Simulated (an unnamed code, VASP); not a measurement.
# Cross-check of HfO2 between VASP and the unnamed code

One calculation is typed for both programs; each brings its own data sets. How far apart do they land? Of the first pair: The structure shown is the start of the unnamed-code relaxation below; VASP solves that cell, so the two are compared at the walk's first step.

Main program and level: unnamed code; plane waves, with VASP 6.6.1 beside it; PBE.

**1. The starting structure**

The cell holds 3 atoms: 1 Hf and 2 O. Its edges and angles: a = 3.415 Å, b = 3.415 Å, c = 28.308 Å, α = 90.0°, β = 90.0°, γ = 120.0°. Vacuum lies along c.

**2. The unnamed code: relaxation, PBE**

The unnamed code runs on its PAW soft_1 files.

The two programs are compared at the cell with which this relaxation starts, whose forces are those of its first step.

The input, input.yaml:

```yaml
crystal:
  lattice:
    - [3.4150024423, 0.0, 0.0]
    - [-1.7075012212, 2.9574788691, 0.0]
    - [0.0, 0.0, 28.308]
  atoms:
    - { symbol: Hf, position: [0.0, 0.0, 0.3532570298] }
    - { symbol: O, position: [0.3333333333, 0.6666666667, 0.3854036341] }
    - { symbol: O, position: [0.6666666667, 0.3333333333, 0.3211104255] }
  periodic: [true, true, false]
kpoints:
  mp_grid: { grid: [9, 9, 1] }
hamiltonian:
  xc: pbe
  pseudopotentials: { kind: paw, paw: { folder: soft_1 } }
scf:
  occupations: { method: fixed }
output:
  forces: true
  stress: true
  eigenvalues: true
relax:
  adjacent_minimum: "off"
  f_tol: 0.001
  max_steps: 60
```

Started as:

```sh
$ dft run input.yaml --threads 4 --pin off --max-ram 16384MiB --backend cpu --events-out ev --progress --plain --runs-dir out
```

Numbers of over 12 decimals in the logs are rounded to 6 here.

What it wrote:

```text
Warning: output.stress: scf.convergence.dr2_threshold = 1e-9 eV (the default of a walk held to its f_tol) is looser than the 3e-10 eV advised for a printed stress (1e-10 eV for each atom of the cell: 3). What an SCF threshold leaves in a stress goes as its square root, and in the free energy as the threshold itself, and one threshold admits the most on a small cell: [figures from the program's tests cut] Every solve  [...]
Engine: dft, aarch64-unknown-linux-gnu
Pseudopotentials: kind: paw
Pseudopotential: Hf, paw, valence charge 26, recommended cutoff 420 eV (normal), soft_1/Hf.paw
Pseudopotential: O, paw, valence charge 6, recommended cutoff 420 eV (normal), soft_1/O.paw
Functional definition: PBE
  parameter kappa = 0.804
  parameter beta = 0.066725
  exchange = pbe_x(kappa = kappa, mu = beta*pi^2/3)
  correlation = pbe_c(beta = beta)
Crystal: 3 atoms, lattice volume = 285.905 Å³
Basis set: ecut = 420 eV, 5579 PW (Γ), exchange–correlation on 48×48×384 points (8 copies of the dense FFT grid, shifted against one another)
Bands: 23, of which v1, the nominal top of the filled ones, is band 19 counted from 1 (18 counted from 0)
Symmetry: 12 space group operations
Space group: P-3m1 (ITA 164), of the structure as read, at distance tolerance 6.6e-5 Å
k-points: 12 of 81
Non-local potential: Hf, projectors of the file, l = 0: 3, l = 1: 2, l = 2: 2, l = 3: 3
Non-local potential: O, projectors of the file, l = 0: 2, l = 1: 2, l = 2: 1
PAW form: soft (Blöchl's): semilocal exchange-correlation on the pseudo side does not see the compensation charge
PAW one-centre angular grid: Hf, 590 points (default); XC on 64 Gauss nodes
PAW one-centre angular grid: O, 110 points (default); XC on 64 Gauss nodes
Initial density: superposition of atomic densities (neutral atoms: chi_scale 0, normalization atom)
Initial wavefunctions: pseudopotential atomic-orbital guess
Functional: x = pbe(κ = 0.804, μ = 0.219515), c = pbe(β = 0.066725)
SCF iter   1: F=—  HF=-16866.120310 eV  |F-HF|=—  |Δ(HF+E_count)|=         —  Δρ=7.15e-2  dr2=1.66e1  ethr=3.10e-3  ⟨swp⟩=5.9  Hψ=1319  notcnv=0  defer=22
preconditioner: auto → none  [insulator: Δε(μ)=7.639 eV  Ē_g=17.672 eV  n_scr=16 (ndim 8)  ℏωp=13.2 eV  f_vac=0.812  ε∞_Penn≈1.6]
SCF iter   2: F=—  HF=-16863.892124 eV  |F-HF|=—  |Δ(HF+E_count)|=    2.23e0  Δρ=7.04e-2  dr2=1.07e1  ethr=3.10e-3  ⟨swp⟩=4.9  Hψ=989  notcnv=0  defer=17
SCF iter   3: F=—  HF=-16861.651111 eV  |F-HF|=—  |Δ(HF+E_count)|=    2.24e0  Δρ=1.14e-2  dr2=3.98e-1  ethr=3.10e-3  ⟨swp⟩=4.8  Hψ=884  notcnv=0  defer=18
SCF iter   4: F=—  HF=-16861.631004 eV  |F-HF|=—  |Δ(HF+E_count)|=   2.01e-2  Δρ=6.35e-3  dr2=1.55e-1  ethr=1.05e-3  ⟨swp⟩=3.9  Hψ=685  notcnv=0  defer=22
SCF iter   5: F=—  HF=-16861.591189 eV  |F-HF|=—  |Δ(HF+E_count)|=   3.98e-2  Δρ=2.98e-3  dr2=3.74e-2  ethr=4.07e-4  ⟨swp⟩=3.0  Hψ=562  notcnv=0  defer=23
SCF iter   6: F=—  HF=-16861.580674 eV  |F-HF|=—  |Δ(HF+E_count)|=   1.05e-2  Δρ=6.90e-4  dr2=1.92e-3  ethr=9.84e-5  ⟨swp⟩=3.2  Hψ=555  notcnv=0  defer=22
SCF iter   7: F=—  HF=-16861.580774 eV  |F-HF|=—  |Δ(HF+E_count)|=   1.00e-4  Δρ=3.81e-4  dr2=5.06e-4  ethr=5.06e-6  ⟨swp⟩=3.3  Hψ=679  notcnv=0  defer=22
SCF iter   8: F=—  HF=-16861.580647 eV  |F-HF|=—  |Δ(HF+E_count)|=   1.27e-4  Δρ=7.93e-5  dr2=1.86e-5  ethr=1.33e-6  ⟨swp⟩=2.5  Hψ=560  notcnv=0  defer=23
SCF iter   9: F=—  HF=-16861.580647 eV  |F-HF|=—  |Δ(HF+E_count)|=   9.16e-9  Δρ=3.27e-5  dr2=4.39e-6  ethr=4.89e-8  ⟨swp⟩=3.5  Hψ=570  notcnv=0  defer=22
SCF iter  10: F=—  HF=-16861.580645 eV  |F-HF|=—  |Δ(HF+E_count)|=   1.44e-6  Δρ=8.82e-6  dr2=2.40e-7  ethr=1.16e-8  ⟨swp⟩=2.9  Hψ=546  notcnv=0  defer=22
SCF iter  11: F=-16861.580645 eV  HF=-16861.580645 eV  |F-HF|=1.15e-8  |Δ(HF+E_count)|=   8.68e-8  Δρ=2.08e-6  dr2=1.24e-8  ethr=2.63e-10  ⟨swp⟩=16.0  Hψ=1991  notcnv=0
SCF 1 converged in 11 iterations: F = -16861.580645 eV  dr2 = 1.24e-8
  greatest PAW one-centre occupation: 0.999 electrons in one spin orbital (limit 2), on the Hf atom at site 0 (counted from 0), in its partial waves of l = 0
relax step   1: F+E_penalty+E_count = -16861.58064512 eV  Δ(F+E_penalty+E_count) = +0.000e0 eV  max|allowed force component| = 2.083e-1 eV/Å  Δτ_max = 0.0000 Å  (11 SCF iters, dr2 threshold 1.00e-7 eV, accepted)
[...]
relax step   2: F+E_penalty+E_count = -16861.58256485 eV  Δ(F+E_penalty+E_count) = -1.920e-3 eV  max|allowed force component| = 1.290e-1 eV/Å  Δτ_max = 0.0239 Å  (5 SCF iters, dr2 threshold 2.71e-6 eV, accepted)
[...]
relax step   3: F+E_penalty+E_count = -16861.58373495 eV  Δ(F+E_penalty+E_count) = -1.170e-3 eV  max|allowed force component| = 7.231e-4 eV/Å  Δτ_max = 0.0090 Å  (4 SCF iters, dr2 threshold 1.04e-6 eV, accepted)
[...]
relax step   4: F+E_penalty+E_count = -16861.58373524 eV  Δ(F+E_penalty+E_count) = -2.935e-7 eV  max|allowed force component| = 6.856e-4 eV/Å  Δτ_max = 0.0000 Å  (5 SCF iters, accepted)
SCF converged after 5 iterations
Free energy (F): -16861.583735 eV
Harris-Foulkes:  -16861.583735 eV  (|F-HF|=9.02e-10)
Internal energy: -16861.583735 eV  (E = F + TS)
E sigma→0 (E₀):  -16861.583735 eV
Fermi energy:    -7.364791 eV
--- Per-component energies (eV) ---
  E_band       = -810.074865
  E_kinetic    = 734.252103
  E_local      = -88663.721734  (includes V_loc(G=0)·N_el)
  E_nonlocal   = 167.560024
  E_hartree    = 43765.927333
  E_xc         = -407.032001
  E_vxc        = -433.878896  (∫ρ·V_xc dr)
  E_paw        = -8023.279460  (= ΣΔE_a)
  E_vpaw       = -146.143183  (= ΣTr[D̂ρ^β])
  E_aug_tail   = 0.001645  (compensation charges beyond the density's cutoff)
  E_ewald      = 35564.708354
  E_smearing   = -0.000000  (= −TS)
  E_closure    = 0.000000  (closes the sum)
  Σ components = -16861.583735   (vs F -16861.583735, Δ=0.00e0)
--- Forces (eV/Å), atoms counted from 1 ---
  atom   1  Hf     0.00000000     0.00000000     0.00000000
  atom   2  O      0.00000000    -0.00000000     0.00068565
  atom   3  O     -0.00000000     0.00000000    -0.00068565
  max |Σ_I F_I| component: 2.31e-18 eV/Å
--- 2D stress c σ (N/m, compression-positive) ---
       -8.207532      -0.000000       0.000000
        0.000000      -8.207532       0.000000
        0.000000       0.000000       0.000000
  P = ½ c Tr σ = -8.2075 N/m
--- Band table (eV; the first three rows and the last of 12) ---
  k-point 0: bands = [... 15 lower, -10.1004, -7.9309, -7.6070, -7.6070, -2.7943, -2.6565, -2.6565, -0.6396]
  k-point 1: bands = [... 15 lower, -10.0225, -8.0676, -7.7730, -7.7670, -2.6801, -2.4256, -2.3977, -0.5344]
  k-point 2: bands = [... 15 lower, -9.9718, -8.6540, -8.1147, -7.5248, -2.6251, -1.9753, -1.9166, -0.2775]
  k-point 11: bands = [... 15 lower, -10.1127, -8.1860, -8.1860, -7.9639, -3.0314, -1.4984, -1.4984, 1.3499]
--- Relaxed structure (4 steps of the walk, 4 accepted, 0 SCFs on fresh bases) ---
  F+E_penalty+E_count = -16861.58373524 eV   max|allowed force component| = 6.856e-4 eV/Å
  cell:  # Å, volume = 285.9051 Å³
    - [3.415002, 2.8867581543739465e-11, 0.0]
    - [-1.707501, 2.957479, 0.0]
    - [0.0, 0.0, 28.308]
  atoms:
    - { symbol: Hf, position: [0, 0, 0.3532570298] }
    - { symbol: O, position: [0.333333, 0.666667, 0.384879] }
    - { symbol: O, position: [0.666667, 0.333333, 0.321635] }
```

Wall time 6.2 s (4 threads of Arm Neoverse V1, shared host); peak memory 0.57 GiB.

Reading the cycles: dr2 is the Hartree energy of the density residual (eV), the measure of convergence; HF is the Harris–Foulkes estimate of the energy, which meets the free energy F at convergence.

**3. VASP: single point, PBE, start cell, pair 1**

The same cell, functional and mesh now go to VASP, with its own data sets.

Lines of VASP's logs that name or quote its potential files are left out.

The input, INCAR:

```
SYSTEM = HfO2
PREC = Accurate
ENCUT = 520
EDIFF = 1E-06
NELM = 120
ISMEAR = 0
SIGMA = 0.01
LREAL = .FALSE.
ALGO = Normal
GGA = PE
NBANDS = 17
LASPH = .TRUE.
LORBIT = 11
LWAVE = .FALSE.
LCHARG = .FALSE.
ISIF = 2
LDIPOL = .TRUE.
IDIPOL = 3
DIPOL = 0.5 0.5 0.353
LVHAR = .TRUE.
GGA_COMPAT = .FALSE.
EFERMI = MIDGAP
NELMDL = -8
KPAR = 2
```

The input, POSCAR:

```
HfO2
1.0
    3.4150024423      0.0000000000      0.0000000000
   -1.7075012212      2.9574788691      0.0000000000
    0.0000000000      0.0000000000     28.3080000000
Hf O
1 2
Direct
    0.0000000000      0.0000000000      0.3532570298
    0.3333333333      0.6666666667      0.3854036315
    0.6666666667      0.3333333333      0.3211104281
```

The input, KPOINTS:

```
Automatic mesh
0
Gamma
9 9 1
0 0 0
```

The projector-augmented-wave data sets are Hf_pv and O (PBE family, release 64).

Started as:

```sh
$ mpirun -np 2 vasp_std
```

What it wrote:

```text
[banner, memory and clock lines left out]
running    2 mpi-ranks, on    1 nodes
 distrk:  each k-point on    1 cores,    2 groups
 distr:  one band on    1 cores,    1 groups

 POSCAR found type information on POSCAR HfO
 POSCAR found :  2 types and       3 ions
 LDA part: xc-table for (Slater+PW92), standard interpolation
 POSCAR, INCAR and KPOINTS ok, starting setup
 FFT: planning ... GRIDC
 FFT: planning ... GRID_SOFT
 FFT: planning ... GRID
 WAVECAR not read
 entering main loop
       N       E                     dE             d eps       ncg     rms          rms(c)
DAV:   1     0.148784190193E+03    0.14878E+03   -0.99519E+03   504   0.940E+02
DAV:   2    -0.978655147364E+01   -0.15857E+03   -0.15126E+03   558   0.204E+02
DAV:   3    -0.352383102252E+02   -0.25452E+02   -0.25385E+02   487   0.863E+01
DAV:   4    -0.356849368189E+02   -0.44663E+00   -0.44556E+00   614   0.133E+01
DAV:   5    -0.356906710177E+02   -0.57342E-02   -0.57311E-02   536   0.136E+00
DAV:   6    -0.356908352639E+02   -0.16425E-03   -0.16419E-03   606   0.222E-01
DAV:   7    -0.356908412093E+02   -0.59454E-05   -0.59449E-05   584   0.386E-02
DAV:   8    -0.356908414439E+02   -0.23463E-06   -0.23468E-06   583   0.786E-03    0.449E+01
DAV:   9    -0.298079139648E+02    0.58829E+01   -0.34187E+01   453   0.349E+01    0.408E+01
DAV:  10    -0.295883797784E+02    0.21953E+00   -0.15686E+00   491   0.948E+00    0.275E+01
DAV:  11    -0.295425964380E+02    0.45783E-01   -0.38014E-01   583   0.525E+00    0.764E+00
DAV:  12    -0.295236777972E+02    0.18919E-01   -0.51198E-02   547   0.192E+00    0.204E+00
DAV:  13    -0.295228425434E+02    0.83525E-03   -0.36450E-03   663   0.403E-01    0.970E-02
DAV:  14    -0.295226587120E+02    0.18383E-03   -0.14504E-04   622   0.797E-02    0.642E-02
[...]
DAV:  19    -0.295235014156E+02   -0.16697E-03   -0.14522E-05   530   0.123E-02    0.713E-03
DAV:  20    -0.295235425710E+02   -0.41155E-04   -0.20694E-06   539   0.533E-03    0.871E-03
DAV:  21    -0.295235856285E+02   -0.43057E-04   -0.29598E-06   463   0.496E-03    0.292E-03
DAV:  22    -0.295235953649E+02   -0.97364E-05   -0.27039E-07   498   0.212E-03    0.842E-04
DAV:  23    -0.295236065979E+02   -0.11233E-04   -0.40252E-07   436   0.178E-03    0.115E-03
DAV:  24    -0.295236079636E+02   -0.13657E-05   -0.18918E-08   485   0.568E-04    0.157E-04
DAV:  25    -0.295236093715E+02   -0.14079E-05   -0.75150E-09   403   0.338E-04    0.163E-04
DAV:  26    -0.295236096284E+02   -0.25689E-06   -0.86994E-10   397   0.150E-04
   1 F= -.29523610E+02 E0= -.29523610E+02  d E =0.000000E+00
```

OUTCAR, selected parts (step 3):

```text
ion  position               nearest neighbor table
   1  0.000  0.000  0.353-   2 2.17   3 2.17   3 2.17   2 2.17   3 2.17   2 2.17
   2  0.333  0.667  0.385-   1 2.17   1 2.17   1 2.17
   3  0.667  0.333  0.321-   1 2.17   1 2.17   1 2.17

  LATTYP: Found a hexagonal cell.
 ALAT       =     3.4150024423
 C/A-ratio  =     8.2893059312

 Subroutine GETGRP returns: Found 12 space group operations
 (whereof  6 operations were pure point group operations)

The static configuration has the point symmetry C_3v.
 The point group associated with its full space group is D_3d.

 Found     12 irreducible k-points:

   k-points           NKPTS =     12   k-points in BZ     NKDIM =     12   number of bands    NBANDS=     17

   dimension x,y,z NGX =    28 NGY =   28 NGZ =  216
   dimension x,y,z NGXF=    56 NGYF=   56 NGZF=  432

   ENCUT  =  520.0 eV  38.22 Ry    6.18 a.u.   6.35  6.35 52.63*2*pi/ulx,y,z

   NELECT =      22.0000    total number of electrons

 k-points in reciprocal lattice and weights: Automatic mesh
   0.00000000  0.00000000  0.00000000       0.012
   0.11111111  0.00000000  0.00000000       0.074
   0.22222222  0.00000000  0.00000000       0.074
   0.33333333 -0.00000000  0.00000000       0.074
   0.44444444  0.00000000  0.00000000       0.074
   0.11111111  0.11111111  0.00000000       0.074
   0.22222222  0.11111111  0.00000000       0.148
   0.33333333  0.11111111  0.00000000       0.148
   0.44444444  0.11111111  0.00000000       0.074
   0.22222222  0.22222222  0.00000000       0.074
   0.33333333  0.22222222  0.00000000       0.148
   0.33333333  0.33333333  0.00000000       0.025

 dipolmoment           0.000000      0.000000      0.000002 electrons x Angstroem

 average (electrostatic) potential at core
       1 -47.5493       2 -79.2430       3 -79.2430

 E-fermi :  -4.0191

 k-point     1 :       0.0000    0.0000    0.0000
  band No.  band energies     occupation
    ...
      7      -9.6850      2.00000
      8      -8.8869      2.00000
      9      -6.7336      2.00000
     10      -6.4531      2.00000
     11      -6.4531      2.00000
     12      -1.5902      0.00000
     13      -1.5275      0.00000
     14      -1.5275      0.00000
     15       0.6437      0.00000
     16       0.8986      0.00000
    ...

 k-point     2 :       0.1111    0.0000    0.0000
  band No.  band energies     occupation
    ...
      7      -9.5484      2.00000
      8      -8.8114      2.00000
      9      -6.9011      2.00000
     10      -6.6068      2.00000
     11      -6.5801      2.00000
     12      -1.5310      0.00000
     13      -1.2969      0.00000
     14      -1.2207      0.00000
     15       0.7393      0.00000
     16       1.0028      0.00000
    ...

 k-point     3 :       0.2222    0.0000    0.0000
  band No.  band energies     occupation
    ...
      7      -9.1914      2.00000
      8      -8.7658      2.00000
      9      -7.4747      2.00000
     10      -6.9399      2.00000
     11      -6.3293      2.00000
     12      -1.4978      0.00000
     13      -0.7977      0.00000
     14      -0.7858      0.00000
     15       0.9528      0.00000
     16       1.4186      0.00000
    ...

  Total       -6.2559719     -6.2559719     -0.7178853      0.0000000      0.0000000     -0.0000000
  in kB      -35.0577077    -35.0577077     -4.0229424      0.0000000      0.0000000     -0.0000000
  external PRESSURE =     -24.7127860 kB  Pullay stress =       0.0000000 kB

  energy-cutoff  :      520.00
  volume of cell :      285.91
      direct lattice vectors                 reciprocal lattice vectors
     3.415002442  0.000000000  0.000000000     0.292825559  0.169062915  0.000000000
    -1.707501221  2.957478869  0.000000000     0.000000000  0.338125831  0.000000000
     0.000000000  0.000000000 28.308000000     0.000000000  0.000000000  0.035325703

 POSITION                                       TOTAL-FORCE (eV/Angst)
 -----------------------------------------------------------------------------------
      0.00000      0.00000     10.00000        -0.000000      0.000000     -0.000000
     -0.00000      1.97165     10.91001        -0.000000     -0.000000     -0.369932
      1.70750      0.98583      9.08999         0.000000      0.000000      0.369932
 -----------------------------------------------------------------------------------
    total drift:                                0.000000      0.000000     -0.000072

  FREE ENERGIE OF THE ION-ELECTRON SYSTEM (eV)
  ---------------------------------------------------
  free  energy   TOTEN  =       -29.5236096284 eV

  energy  without entropy=      -29.5236096284  energy(sigma->0) =      -29.52360963

 vacuum level on the upper side and lower side of the slab         1.282         1.282

 total charge
# of ion       s       p       d       tot
------------------------------------------
    1        0.287   6.527   1.316   8.130
    2        1.559   3.466   0.000   5.025
    3        1.559   3.466   0.000   5.025
--------------------------------------------------
tot          3.405  13.459   1.316  18.180

[... 3 further parts left out ...]
```

The run ends at a pressure of -2.47 GPa, with forces up to 0.37 eV/Å.

**4. Comparison**

Known differences besides the potentials themselves: fixed occupations in the unnamed code, narrow Gaussian smearing in VASP; the unnamed code cuts the interaction across the vacuum, VASP repeats the sheet with a dipole correction (LDIPOL); the data sets hold 38 valence electrons in the unnamed code (on its PAW soft_1 files) and 22 in VASP; the cutoff is 420 eV in the unnamed code and 520 eV in VASP. Total energies have different zeros and are not compared.

Forces (eV/Å; atoms numbered as in POSCAR):

```
atom       unnamed x, y, z          VASP x, y, z
 Hf1   0.000, 0.000, 0.000   0.000, 0.000, 0.000
  O2  0.000, 0.000, -0.208  0.000, 0.000, -0.370
  O3   0.000, 0.000, 0.208   0.000, 0.000, 0.370
```

The forces differ by 76 meV/Å r.m.s., which is 43.7 % of the r.m.s. force of 0.174 eV/Å (both taken over all components). Where the cell holds vacuum, a pressure given here is an average over it and none of the material.

**5. What the set-up changes**

Further runs change the set-up of one program: the unnamed code's method, potentials or start, or VASP's data sets, cutoff or form of LDA. The table gives that difference for each run.

| run | r.m.s. force difference (meV/Å) |
| --- | --- |
| as above | 76 |
| VASP with the data sets Hf_sv and O | 54 |

**6. The unnamed code: relaxation, PBE**

This run makes the geometry at which the two programs are then compared.

The structure compared here is the end of the unnamed-code relaxation.

This is the run of step 2 again, met here at its other cell.

**7. VASP: single point, PBE, relaxed atoms in a fixed cell, pair 2**

The same cell, functional and mesh now go to VASP, with its own data sets.

INCAR is that of step 3.

The input, POSCAR:

```
HfO2
1.0
    3.4150024423      0.0000000000      0.0000000000
   -1.7075012212      2.9574788690      0.0000000000
    0.0000000000      0.0000000000     28.3080000000
Hf O
1 2
Direct
    0.0000000000      0.0000000000      0.3532570298
    0.3333333333      0.6666666667      0.3848788199
    0.6666666667      0.3333333333      0.3216352397
```

KPOINTS is that of step 3.

Started as:

```sh
$ mpirun -np 2 vasp_std
```

What it wrote:

```text
[... set-up lines as in an earlier step ...]
 entering main loop
       N       E                     dE             d eps       ncg     rms          rms(c)
DAV:   1     0.149350599673E+03    0.14935E+03   -0.99545E+03   504   0.940E+02
DAV:   2    -0.975579262318E+01   -0.15911E+03   -0.15176E+03   558   0.205E+02
DAV:   3    -0.352316791366E+02   -0.25476E+02   -0.25411E+02   488   0.864E+01
DAV:   4    -0.357258004063E+02   -0.49412E+00   -0.49259E+00   605   0.136E+01
[...]
DAV:  24    -0.295315147192E+02   -0.16441E-05   -0.24236E-08   470   0.611E-04    0.312E-04
DAV:  25    -0.295315162184E+02   -0.14992E-05   -0.87890E-09   419   0.385E-04    0.744E-05
DAV:  26    -0.295315165658E+02   -0.34740E-06   -0.11929E-09   397   0.171E-04
   1 F= -.29531517E+02 E0= -.29531517E+02  d E =0.000000E+00
```

OUTCAR, selected parts (step 7):

```text
  Total       -5.9511976     -5.9511976     -0.3347200      0.0000000      0.0000000     -0.0000000
  in kB      -33.3497893    -33.3497893     -1.8757304      0.0000000      0.0000000     -0.0000000
  external PRESSURE =     -22.8584364 kB  Pullay stress =       0.0000000 kB

 POSITION                                       TOTAL-FORCE (eV/Angst)
 -----------------------------------------------------------------------------------
      0.00000      0.00000     10.00000        -0.000000      0.000000     -0.000000
     -0.00000      1.97165     10.89515        -0.000000      0.000000     -0.161426
      1.70750      0.98583      9.10485         0.000000      0.000000      0.161426
 -----------------------------------------------------------------------------------
    total drift:                               -0.000000     -0.000000      0.000083

  FREE ENERGIE OF THE ION-ELECTRON SYSTEM (eV)
  ---------------------------------------------------
  free  energy   TOTEN  =       -29.5315165658 eV

  energy  without entropy=      -29.5315165658  energy(sigma->0) =      -29.53151657

[... 2 parts as in an earlier step ...]

[... 1 further part left out ...]
[key lines of the parts left out:]
E-fermi :  -3.9778
```

The run ends at a pressure of -2.29 GPa, with forces up to 0.16 eV/Å.

(Part 1 of 2 ends here.)

[Lines on the potential files, build, host, timing and source positions are cut from VASP's logs without a mark.]

[Logs are printed without paths, hosts, clocks, repeated set-up lines and the standing remarks that a program may print on its own settings, such as how far it seeks lower states.]

[Hosts, paths, dates, database ids (printed as entryN), source tags and the programs' standing remarks are cut or masked in the printed files.]

[VASP runs that did not converge can be left out without a line of their own.]
